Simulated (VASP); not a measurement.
Method: LDA (Ceperley-Alder, Perdew-Zunger), VASP's LDA PAW potentials (set 64) (plane waves; VASP).

A VASP calculation is set up with these files.

POSCAR:
```
K
1.0
 -1.7145913525   1.7145913525   1.7145913525
  1.7145913525  -1.7145913525   1.7145913525
  1.7145913525   1.7145913525  -1.7145913525
K
1
Cartesian
  0.0000000000   0.0000000000   0.0000000000
```

**INCAR**
```
LCHARG  =  .False.
SYSTEM  =  K
LREAL  =  .False.   ! projection in real space or not
NELM  =  100   ! most electronic steps
NSW  =  40
IBRION  =  2   ! conjugate gradients
EDIFFG  =  -0.02
ISMEAR  =  1   ! Methfessel-Paxton
ENCUT  =  500
EDIFF  =  1E-6   ! SCF stop (eV)
SIGMA  =  0.1   ! width (eV)
ALGO  =  Normal   ! blocked Davidson
PREC  =  Accurate
LASPH  =  .True.
ISIF  =  3
PSTRESS  =  300
LWAVE  =  .False.
```

### KPOINTS
```
Automatic mesh
0
Gamma
15 15 15
0 0 0
```

POTCAR, in this order: K_sv (LDA.64 set). Program: vasp_std.

The resulting files:

### OSZICAR
```
       N       E                     dE             d eps       ncg     rms          rms(c)
DAV:   1     0.526077381349E+02    0.52608E+02   -0.47587E+03  1936   0.103E+03
DAV:   2     0.186516673068E+01   -0.50743E+02   -0.50308E+02  2048   0.238E+02
DAV:   3     0.921343629531E+00   -0.94382E+00   -0.92294E+00  2872   0.309E+01
DAV:   4     0.902653320852E+00   -0.18690E-01   -0.18454E-01  2576   0.326E+00
DAV:   5     0.902523655884E+00   -0.12966E-03   -0.12966E-03  3048   0.212E-01    0.620E+00
DAV:   6     0.915798371751E+00    0.13275E-01   -0.61624E-02  2224   0.286E+00    0.402E+00
DAV:   7     0.908129419214E+00   -0.76690E-02   -0.48587E-02  2776   0.233E+00    0.917E-01
DAV:   8     0.908759000229E+00    0.62958E-03   -0.55030E-03  2024   0.913E-01    0.198E-01
DAV:   9     0.908773785880E+00    0.14786E-04   -0.22125E-04  3128   0.184E-01    0.108E-01
DAV:  10     0.908769353993E+00   -0.44319E-05   -0.58721E-06  2272   0.314E-02    0.869E-03
DAV:  11     0.908769166191E+00   -0.18780E-06   -0.11079E-07  1448   0.354E-03
   1 F= 0.46840786E+01 E0= 0.46837566E+01  d E =0.468408E+01
       N       E                     dE             d eps       ncg     rms          rms(c)
DAV:   1     0.947165418713E+00    0.38396E-01   -0.39325E-01  2240   0.821E+00    0.856E-01
DAV:   2     0.960063567793E+00    0.12898E-01   -0.33019E-02  2144   0.230E+00    0.290E-01
DAV:   3     0.962141066086E+00    0.20775E-02   -0.12629E-02  2688   0.107E+00    0.230E-01
DAV:   4     0.961844780430E+00   -0.29629E-03   -0.41973E-04  3032   0.222E-01    0.711E-02
DAV:   5     0.961721817713E+00   -0.12296E-03   -0.31357E-04  2640   0.115E-01    0.297E-02
DAV:   6     0.961715052795E+00   -0.67649E-05   -0.86028E-06  3168   0.269E-02    0.133E-03
DAV:   7     0.961714970622E+00   -0.82172E-07   -0.20281E-07  1000   0.349E-03
   2 F= 0.46836827E+01 E0= 0.46833953E+01  d E =-.395858E-03
       N       E                     dE             d eps       ncg     rms          rms(c)
DAV:   1     0.944326344929E+00   -0.17389E-01   -0.35412E-02  2224   0.247E+00    0.267E-01
DAV:   2     0.945478214478E+00    0.11519E-02   -0.29917E-03  2160   0.692E-01    0.896E-02
DAV:   3     0.945670939522E+00    0.19273E-03   -0.11283E-03  2688   0.320E-01    0.723E-02
DAV:   4     0.945643961913E+00   -0.26978E-04   -0.36981E-05  3056   0.633E-02    0.230E-02
DAV:   5     0.945632079510E+00   -0.11882E-04   -0.38539E-05  2632   0.382E-02    0.721E-03
DAV:   6     0.945632449984E+00    0.37047E-06   -0.59473E-07  1040   0.802E-03
   3 F= 0.46835942E+01 E0= 0.46832885E+01  d E =-.484369E-03
```

File OUTCAR:
```
------------------------ aborting loop because EDIFF is reached ----------------------------------------
  FORCE on cell =-STRESS in cart. coord.  units (eV):
  Direction    XX          YY          ZZ          XY          YZ          ZX
  --------------------------------------------------------------------------------------
  Total        3.7374924      3.7374924      3.7374924     -0.0000000     -0.0000000     -0.0000000
  in kB      299.9623330    299.9623330    299.9623330     -0.0000000     -0.0000000     -0.0000000
  external PRESSURE =      -0.0376670 kB  Pullay stress =     300.0000000 kB
  volume of cell :       19.96
      direct lattice vectors                 reciprocal lattice vectors
    -1.708918679  1.708918679  1.708918679     0.000000000  0.292582676  0.292582676
     1.708918679 -1.708918679  1.708918679     0.292582676  0.000000000  0.292582676
     1.708918679  1.708918679 -1.708918679     0.292582676  0.292582676  0.000000000
 POSITION                                       TOTAL-FORCE (eV/Angst)
 -----------------------------------------------------------------------------------
      0.00000      0.00000      0.00000         0.000000     -0.000000      0.000000
 -----------------------------------------------------------------------------------
    total drift:                                0.000000     -0.000000      0.000000
  FREE ENERGIE OF THE ION-ELECTRON SYSTEM (eV)
  ---------------------------------------------------
  free  energy   TOTEN  =         0.9456324500 eV

  energy  without entropy=        0.9447154700  energy(sigma->0) =        0.94532679
  enthalpy is  TOTEN    =         4.6835942091 eV   P V=        3.7379617591

 reached required accuracy - stopping structural energy minimisation
```
(Selected blocks of OUTCAR.)

### CONTCAR
```
K
   1.00000000000000
    -1.7089186791084958    1.7089186791084958    1.7089186791084958
     1.7089186791084958   -1.7089186791084958    1.7089186791084958
     1.7089186791084958    1.7089186791084958   -1.7089186791084958
  K
     1
Direct
     0.0000000000000000    0.0000000000000000    0.0000000000000000
```

### OUTCAR
```
 val. band max:        5.1653230659   @ k =  -0.4667  -0.4667   0.1333

 cond. band min:       5.2201594850   @ k =  -0.4667   0.4667   0.2000


 Fermi energy:         5.1789072230

 k-point     1 :       0.0000    0.0000    0.0000
  band No.  band energies     occupation
      1     -27.8286      2.00000
      2      -9.8960      2.00000
      3      -9.8960      2.00000
      4      -9.8960      2.00000
      5       2.1103      2.00000
      6       9.6588      0.00000
      7       9.6588      0.00000
      8       9.6588      0.00000

 k-point     2 :       0.0667    0.0000    0.0000
  band No.  band energies     occupation
      1     -27.8002      2.00000
      2     -10.0403      2.00000
      3      -9.9315      2.00000
      4      -9.8992      2.00000
      5       2.3199      2.00000
      6       9.4972      0.00000
      7       9.5800      0.00000
      8       9.8465      0.00000

 k-point     3 :       0.1333    0.0000    0.0000
  band No.  band energies     occupation
      1     -27.7187      2.00000
      2     -10.4306      2.00000
      3     -10.0305      2.00000
      4      -9.9081      2.00000
      5       2.8874      2.00000
      6       9.0820      0.00000
      7       9.2329      0.00000
      8      10.3983      0.00000

 k-point     4 :       0.2000    0.0000    0.0000
  band No.  band energies     occupation
      1     -27.5956      2.00000
      2     -10.9669      2.00000
      3     -10.1721      2.00000
      4      -9.9216      2.00000
      5       3.6390      2.00000
      6       8.5540      0.00000
      7       8.6467      0.00000
      8      11.2815      0.00000

 k-point     5 :       0.2667    0.0000    0.0000
  band No.  band energies     occupation
      1     -27.4493      2.00000
      2     -11.5399      2.00000
      3     -10.3292      2.00000
      4      -9.9374      2.00000
      5       4.2881      2.00000
      6       8.0335      0.00000
      7       8.2685      0.00000
...
```

The element is K, held in the bcc structure. This run relaxes it under an external pressure of 30 GPa, where bcc is hypothetical: real potassium has left it for other phases at lower pressure. It is a metal, and the band edges in OUTCAR are only the mesh's levels next to the Fermi energy, not a gap. Symmetry was kept, so distortions that lower it aren't found.
